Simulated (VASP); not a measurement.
Calculation: PBE GGA, VASP's PBE PAW potentials (set 64) (plane waves; VASP 6.6.1).

VASP ran on this input.

### INCAR
```
SYSTEM = Cu
PREC = Accurate
ENCUT = 400
EDIFF = 1E-8
NELM = 100
ALGO = Normal
LREAL = .FALSE.
LASPH = .TRUE.
ISMEAR = 1
SIGMA = 0.1
GGA = PE
LMAXMIX = 4
LWAVE = .FALSE.
LCHARG = .FALSE.
IBRION = 1
ISIF = 2
NSW = 30
EDIFFG = -0.001
```

File KPOINTS:
```
K-points
0
G
  15 15 15
0 0 0
```

File POSCAR:
```
Cu
1
   -0.0000000000     1.8143503958     1.8143503958
    1.8143503958     0.0000000000     1.8143503958
    1.8143503958     1.8143503958     0.0000000000
Cu
1
Direct
  0.0000000000   0.0000000000   0.0000000000
```

POTCAR, in this order: Cu (PBE.64 set). Program: vasp_std.

Output

OSZICAR:
```
       N       E                     dE             d eps       ncg     rms          rms(c)
DAV:   1     0.284076028607E+02    0.28408E+02   -0.49728E+03  2304   0.168E+03
DAV:   2    -0.427333767031E+01   -0.32681E+02   -0.30822E+02  2169   0.173E+02
DAV:   3    -0.462550296087E+01   -0.35217E+00   -0.35130E+00  2595   0.261E+01
DAV:   4    -0.462774976232E+01   -0.22468E-02   -0.22466E-02  2597   0.184E+00
DAV:   5    -0.462777864916E+01   -0.28887E-04   -0.28888E-04  2589   0.174E-01    0.767E+00
DAV:   6    -0.411550257047E+01    0.51228E+00   -0.17181E+01  2272   0.953E+01    0.400E+00
DAV:   7    -0.373945682644E+01    0.37605E+00   -0.27254E+00  2305   0.377E+01    0.592E-01
DAV:   8    -0.372849029014E+01    0.10967E-01   -0.49152E-03  2372   0.108E+00    0.283E-01
DAV:   9    -0.372707127167E+01    0.14190E-02   -0.99655E-03  2391   0.212E+00    0.280E-02
DAV:  10    -0.372707462354E+01   -0.33519E-05   -0.40966E-05  3224   0.126E-01    0.711E-03
DAV:  11    -0.372707368121E+01    0.94233E-06   -0.58642E-07  2425   0.151E-02    0.448E-04
DAV:  12    -0.372707369597E+01   -0.14763E-07   -0.22860E-08  2009   0.270E-03    0.125E-04
DAV:  13    -0.372707376809E+01   -0.72120E-07   -0.18661E-09  1298   0.818E-04    0.668E-06
DAV:  14    -0.372707376930E+01   -0.12035E-08   -0.19039E-10  1237   0.214E-04
   1 F= -.37270738E+01 E0= -.37270659E+01  d E =-.372707E+01
```

### OUTCAR
```
------------------------ aborting loop because EDIFF is reached ----------------------------------------
  FORCE on cell =-STRESS in cart. coord.  units (eV):
  Direction    XX          YY          ZZ          XY          YZ          ZX
  --------------------------------------------------------------------------------------
  Total       -0.0253083     -0.0253083     -0.0253083      0.0000000     -0.0000000      0.0000000
  in kB       -3.3945280     -3.3945280     -3.3945280      0.0000000     -0.0000000      0.0000000
  external PRESSURE =      -3.3945280 kB  Pullay stress =       0.0000000 kB
  volume of cell :       11.95
      direct lattice vectors                 reciprocal lattice vectors
     0.000000000  1.814350396  1.814350396    -0.275580726  0.275580726  0.275580726
     1.814350396  0.000000000  1.814350396     0.275580726 -0.275580726  0.275580726
     1.814350396  1.814350396  0.000000000     0.275580726  0.275580726 -0.275580726
 POSITION                                       TOTAL-FORCE (eV/Angst)
 -----------------------------------------------------------------------------------
      0.00000      0.00000      0.00000         0.000000      0.000000      0.000000
 -----------------------------------------------------------------------------------
    total drift:                                0.000000     -0.000000      0.000000
  FREE ENERGIE OF THE ION-ELECTRON SYSTEM (eV)
  ---------------------------------------------------
  free  energy   TOTEN  =        -3.7270737693 eV

  energy  without entropy=       -3.7270500147  energy(sigma->0) =       -3.72706585

 reached required accuracy - stopping structural energy minimisation
```
(Selected blocks of OUTCAR.)

The compound is Cu in the fcc structure. It was relaxed first. The start is the result of an earlier pass.
